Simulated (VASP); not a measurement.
Consider the following.

```yaml
crystal:
  lattice:
    - [0.00000, 3.08817, 3.08817]
    - [3.08817, 0.00000, 3.08817]
    - [3.08817, 3.08817, 0.00000]
  atoms:
    - { symbol: Ba, position: [0.00000, 0.00000, 0.00000] }
    - { symbol: F, position: [0.25000, 0.25000, 0.25000] }
    - { symbol: F, position: [0.75000, 0.75000, 0.75000] }
```

Calculation: PBEsol GGA, VASP's PBE PAW potentials (set 64) (plane waves; VASP). Numerical set-up: 600 eV cut-off, 8×8×8 Γ-centred mesh, Gaussian smearing of 0.050 eV, potentials Ba_sv F.

Unless said otherwise, spin-orbit coupling is left out, though it shifts the bands of the heavy elements here.

Each row applies one change to this cell, which was relaxed at other settings and keeps the small stress of the first row; at a fixed cut-off the stress holds a Pulay part, so it need not integrate to ΔE exactly. Stress is in GPa, positive when the cell is compressed; gaps are those on the k-mesh, and 0.00 means metallic.

```tsv
change	ΔE (meV/atom)	σxx	σyy	σzz	largest shear component, with its sign (GPa)	largest force (eV/Å)	gap (eV)
none	0.0	0.00	0.00	0.00	0.00	0.000	6.67
shear strain γ_xy = +0.5 % with the ions relaxed	0.0	0.00	0.00	0.00	-0.14	0.003	6.67
shear strain γ_xy = -0.5 % with the ions relaxed	0.0	0.00	0.00	0.00	0.14	0.003	6.67
shear strain γ_xy = +1.0 % with the ions relaxed	0.2	0.00	0.00	0.00	-0.26	0.000	6.67
shear strain γ_xy = -1.0 % with the ions relaxed	0.2	0.00	0.00	0.00	0.26	0.000	6.67
shear strain γ_xy = +1.5 % with the ions relaxed	0.4	0.00	0.00	0.00	-0.39	0.001	6.67
shear strain γ_xy = -1.5 % with the ions relaxed	0.4	0.00	0.00	0.00	0.39	0.000	6.67
shear strain γ_xy = +2.0 % with the ions relaxed	0.6	0.00	0.00	0.01	-0.52	0.001	6.67
shear strain γ_xy = -2.0 % with the ions relaxed	0.6	0.00	0.00	0.01	0.52	0.001	6.67
shear strain γ_xy = +2.5 % with the ions relaxed	1.0	0.01	0.01	0.01	-0.65	0.001	6.67
shear strain γ_xy = -2.5 % with the ions relaxed	1.0	0.01	0.01	0.01	0.65	0.001	6.67
shear strain γ_xy = +3.0 % with the ions relaxed	1.4	0.01	0.01	0.02	-0.78	0.001	6.67
shear strain γ_xy = -3.0 % with the ions relaxed	1.4	0.01	0.01	0.02	0.78	0.001	6.67
```

Failed runs are left out, and for metals the shear rows, which the mesh's noise covers.

The compound is BaF2 in the fluorite structure.
